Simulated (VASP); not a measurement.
# CdOs (P-6m2) in VASP: vibrations by perturbation theory with PBE

Aim: the vibrations by perturbation theory of CdOs with PBE.

Program: VASP 6.6.1. These are calculated values, not measurements. Logs are shortened: lines on timing, memory, paths and dates and some standing lists are left out, and cuts for length are marked.

## (1) The cell of the first run

The structure is hexagonal, space group P-6m2 (No. 187). The conventional cell has a = 2.841 Å, b = 2.841 Å, c = 4.760 Å, α = 90.00°, β = 90.00°, γ = 120.00°. Within 3.7 Å of Cd (site symmetry -6m2) lie 6 Cd at 2.84 Å and 6 Os at 2.89 Å. Within 3.7 Å of Os (site symmetry -6m2) lie 6 Os at 2.84 Å and 6 Cd at 2.89 Å.

## (2) Vibrations by perturbation theory, PBE

File INCAR:

```
SYSTEM = CdOs
PREC     = Accurate       ! precision mode
ENCUT    = 520            ! plane-wave cutoff, eV
EDIFF    = 1E-8           ! SCF threshold, eV
ISMEAR   = 1              ! smearing method
SIGMA    = 0.2            ! smearing width, eV
LREAL    = .False.        ! projectors in reciprocal space
LASPH    = .True.         ! aspherical terms in the spheres
NELM     = 100            ! most SCF steps
ALGO     = Normal         ! electronic algorithm
ISIF     = 2              ! what is computed and relaxed
LWAVE    = .False.        ! write WAVECAR
LCHARG   = .True.         ! write CHGCAR
GGA      = PE             ! functional
NBANDS   = 17             ! bands
IBRION   = 8              ! ionic algorithm
NSW      = 1              ! ionic steps
```

File KPOINTS:

```
Automatic mesh
0
Gamma
  6 6 3
  0 0 0
```

File POSCAR:

```
CdOs
1.0
    2.8410399937      0.0000000000      0.0000000000
   -1.4205199968      2.4604128077      0.0000000000
    0.0000000000      0.0000000000      4.7603172551
Cd Os
1 1
Direct
    0.3333333333      0.6666666667      0.2500000000
    0.6666666667      0.3333333333      0.7500000000
```

Potentials or basis: VASP PAW PBE potentials, release 64 (Cd, Os).

Launch:

```sh
> cat potpaw_PBE.64/Cd/POTCAR potpaw_PBE.64/Os/POTCAR > POTCAR
> mpirun -np 1 vasp_std > vasp.out
```

OUTCAR:

```text
SYSTEM = CdOs
   PREC = Accurate
   ENCUT = 520
   EDIFF = 1E-8
   ISMEAR = 1
   LREAL = .False.
   LASPH = .True.
   NELM = 100
   ISIF = 2
   GGA = PE
   IBRION = 8
   NSW = 1

 ion  position               nearest neighbor table
   1  0.333  0.667  0.250-   2 2.89   2 2.89   2 2.89   2 2.89   2 2.89   2 2.89
   2  0.667  0.333  0.750-   1 2.89   1 2.89   1 2.89   1 2.89   1 2.89   1 2.89

  LATTYP: Found a hexagonal cell.
 ALAT       =     2.8410399937
 C/A-ratio  =     1.6755544680

  Lattice vectors:

 A1 = (   2.8410399937,   0.0000000000,   0.0000000000)
 A2 = (  -1.4205199968,   2.4604128077,   0.0000000000)
 A3 = (   0.0000000000,   0.0000000000,   4.7603172551)

Analysis of symmetry for initial positions (statically):
=====================================================================
 Subroutine PRICEL returns:
 Original cell was already a primitive cell.

 Routine SETGRP: Setting up the symmetry group for a
 hexagonal supercell.

 Subroutine GETGRP returns: Found 12 space group operations
 (whereof  6 operations were pure point group operations)
 out of a pool of 24 trial point group operations.

The static configuration has the point symmetry C_3v.
 The point group associated with its full space group is D_3h.

Analysis of symmetry for dynamics (positions and initial velocities):
=====================================================================
 Subroutine PRICEL returns:
 Original cell was already a primitive cell.

 Routine SETGRP: Setting up the symmetry group for a
 hexagonal supercell.

 Subroutine GETGRP returns: Found 12 space group operations
 (whereof  6 operations were pure point group operations)
 out of a pool of 24 trial point group operations.

The dynamic configuration has the point symmetry C_3v.
 The point group associated with its full space group is D_3h.

 Subroutine INISYM returns: Found 12 space group operations
 (whereof  6 operations are pure point group operations),
 and found     1 'primitive' translations

----------------------------------------------------------------------------------------

                                     Primitive cell

  volume of cell :      33.2752

  direct lattice vectors                    reciprocal lattice vectors
     2.841039994  0.000000000  0.000000000     0.351983781  0.203217931  0.000000000
    -1.420519997  2.460412808  0.000000000     0.000000000  0.406435862  0.000000000
     0.000000000  0.000000000  4.760317255     0.000000000  0.000000000  0.210070032

  length of vectors
     2.841039994  2.841039994  4.760317255     0.406435862  0.406435862  0.210070032

  position of ions in fractional coordinates (direct lattice)
     0.333333333  0.666666667  0.250000000
     0.666666667  0.333333333  0.750000000

  ion indices of the primitive-cell ions
   primitive index   ion index
                 1           1
                 2           2

----------------------------------------------------------------------------------------

 KPOINTS: Automatic mesh

Automatic generation of k-mesh.
 Grid dimensions read from file:
 generate k-points for:    6    6    3

 Generating k-lattice:

  Cartesian coordinates                     Fractional coordinates (reciprocal lattice)
     0.058663964  0.033869655  0.000000000     0.166666667  0.000000000  0.000000000
     0.000000000  0.067739310  0.000000000     0.000000000  0.166666667  0.000000000
[... 66 lines left out ...]
     AMIX     =   0.40;   BMIX     =  1.00
     AMIX_MAG =   1.60;   BMIX_MAG =  1.00
  volume/ion in A,a.u.               =      16.64       112.28
  Fermi-wavevector in a.u.,A,eV,Ry     =   1.381585  2.610818 25.970507  1.908778
  Thomas-Fermi vector in A             =   2.506356
   LORBIT       =      0    0 simple, 1 ext, 2 COOP (PROOUT), +10 PAW based schemes
   GGA     = PE    functional components
   LHFCALC =     F    Hartree Fock is set to
   AEXX    =    0.0000 exact exchange contribution
   IVDW    =     0    specifies the selected vdW correction
   LEPSILON=     F    determine dielectric tensor
   LRPA    =     F    only Hartree local field effects (RPA)
 non-spin polarized calculation
 Methfessel and Paxton  Order N= 1 SIGMA  =   0.20
  energy-cutoff  :      520.00
  volume of cell :       33.28
 maximum number of plane-waves:       905
 NGX is ok and might be reduce to    24
   NGX = 11   NGY = 11   NGZ = 17

--------------------------------------- Ionic step        1  -------------------------------------------

 number of electron      20.0000003 magnetization

 Free energy of the ion-electron system (eV)
  ---------------------------------------------------
  ext. energy  EPLUGINS =         0.00000000
  ---------------------------------------------------
  free energy    TOTEN  =       -10.64340303 eV

  energy without entropy =      -10.64417405  energy(sigma->0) =      -10.64366004

 E-fermi :   5.8242     XC(G=0): -12.7669

 val. band max:        5.6972618061   @ k =   0.5000  -0.0000   0.0000
 cond. band min:       5.8398970428   @ k =   0.3333   0.0000   0.0000
 fundamental gap:      0.1426352367
 Fermi energy:         5.8242004694

 k-point     1 :       0.0000    0.0000    0.0000
  band No.  band energies     occupation
      1      -4.5699      2.00000
      2      -4.0046      2.00000
      3      -3.7391      2.00000
      4      -3.7391      2.00000
      5      -2.8152      2.00000
      6      -2.8152      2.00000
[... 259 lines left out ...]
      6       2.7870      2.00000
[... 9 lines left out ...]
     16      14.2120      0.00000
     17      20.7268      0.00000

------------------------ aborting loop because EDIFF is reached ----------------------------------------

  FORCE on cell =-STRESS in cart. coord.  units (eV):
  Direction    XX          YY          ZZ          XY          YZ          ZX
  --------------------------------------------------------------------------------------
  -------------------------------------------------------------------------------------
  Total        0.4073940      0.4073940     -0.5561333      0.0000000     -0.0000000      0.0000000
  in kB       19.6157057     19.6157057    -26.7773926      0.0000000     -0.0000000      0.0000000
  external PRESSURE =       4.1513396 kB  Pullay stress =       0.0000000 kB

 VOLUME and BASIS-vectors are now :
 -----------------------------------------------------------------------------
  energy-cutoff  :      520.00
  volume of cell :       33.28
      direct lattice vectors                 reciprocal lattice vectors
     2.841039994  0.000000000  0.000000000     0.351983781  0.203217931  0.000000000
    -1.420519997  2.460412808  0.000000000     0.000000000  0.406435862  0.000000000
     0.000000000  0.000000000  4.760317255     0.000000000  0.000000000  0.210070032

 POSITION                                       TOTAL-FORCE (eV/Angst)
 -----------------------------------------------------------------------------------
     -0.00000      1.64028      1.19008        -0.000000     -0.000000      0.000000
      1.42052      0.82014      3.57024         0.000000      0.000000      0.000000
 -----------------------------------------------------------------------------------
    total drift:                                0.000000     -0.000000     -0.000000

  FREE ENERGIE OF THE ION-ELECTRON SYSTEM (eV)
  ---------------------------------------------------
  free  energy   TOTEN  =       -10.6434030328 eV

  energy  without entropy=      -10.6441740469  energy(sigma->0) =      -10.64366004

[... ionic steps 2 to 3 ...]

--------------------------------------- Ionic step        4  -------------------------------------------

------------------------ aborting loop because EDIFF is reached ----------------------------------------
[... 11 lines left out ...]
[... ionic steps 8 to 8 ...]

--------------------------------------- Ionic step        9  -------------------------------------------

 Free energy of the ion-electron system (eV)
  ---------------------------------------------------
  ---------------------------------------------------
  free energy    TOTEN  =        -0.24537298 eV

  energy without entropy =       -0.24537300

------------------------ aborting loop because EDIFF is reached ----------------------------------------

 INTERNAL STRAIN TENSOR  FOR ION    2  DIRECTION 3   (eV/Angst):
 -----------------------------------------------------------------------------
    -0.01274 -0.00000  0.00000
    -0.00000 -0.01274 -0.00000
     0.00000  0.00000  0.01289

 INTERNAL STRAIN TENSOR FOR ION    2 for displacements in x,y,z  (eV/Angst):
          X           Y           Z          XY          YZ          ZX
  --------------------------------------------------------------------------------
  x     0.00000    -0.00000     0.00000     1.11213     0.00000     0.00000
  y     1.11213    -1.11213     0.00000    -0.00000     0.00000     0.00000
  z    -0.00000     0.00000     0.00000    -0.00000    -0.00000     0.00000

 SECOND DERIVATIVES (NOT SYMMETRIZED)
 ------------------------------------
               1X          1Y          1Z          2X          2Y          2Z
  1X    -1.647412   -0.000000    0.000000    1.647412    0.000000    0.000000
  1Y    -0.000000   -1.647412    0.000000    0.000000    1.647412    0.000000
  1Z     0.000000    0.000000   -9.707973   -0.000000    0.000000    9.707973
  2X     1.662657    0.000000    0.000000   -1.662657   -0.000000    0.000000
  2Y     0.000000    1.662657    0.000000   -0.000000   -1.662657    0.000000
  2Z     0.000000    0.000000    9.692342   -0.000000    0.000000   -9.692342

 Eigenvectors and eigenvalues of the dynamical matrix
 ----------------------------------------------------

   1 f  =    5.793191 THz    36.399690 2PiTHz  193.240036 cm-1    23.958700 meV
             X         Y         Z           dx          dy          dz
     -0.000000  1.640275  1.190079     0.000000    0.000000    0.793036
      1.420520  0.820138  3.570238    -0.000000   -0.000000   -0.609175
[... 21 lines left out ...]
   6 f/i=    0.005328 THz     0.033476 2PiTHz    0.177720 cm-1     0.022034 meV
             X         Y         Z           dx          dy          dz
     -0.000000  1.640275  1.190079     0.172506    0.586401    0.000000
      1.420520  0.820138  3.570238     0.223359    0.759267    0.000000

--------------------------------------------------------------------------------------------------------

 ELASTIC MODULI CONTR FROM IONIC RELAXATION (kBar)
 Direction    XX          YY          ZZ          XY          YZ          ZX
 --------------------------------------------------------------------------------
 XX         -36.2751     36.2751      0.0000     -0.0000      0.0000      0.0000
 YY          36.2751    -36.2751     -0.0000     -0.0000     -0.0000     -0.0000
 ZZ           0.0000     -0.0000     -0.0000      0.0000     -0.0000     -0.0000
 XY          -0.0000     -0.0000      0.0000    -36.2751      0.0000      0.0000
 YZ           0.0000     -0.0000     -0.0000      0.0000     -0.0000     -0.0000
 ZX           0.0000     -0.0000     -0.0000      0.0000     -0.0000     -0.0000
 --------------------------------------------------------------------------------
```

Wall time 4.1 min (1 thread of Intel Xeon 8259CL, shared host); peak memory 0.22 GiB.

What came out:

```
Highest phonon frequency at Γ : 193 cm⁻¹
```

Phonon frequencies in cm⁻¹ (negative: imaginary):
```tsv
q point	frequencies
(0.000, 0.000, 0.000)	0 0 0 80 80 193
```

Caveat: the k points lie up to 0.44 Å⁻¹ apart; spin-orbit coupling is left out, which moves the levels of the heavy elements.
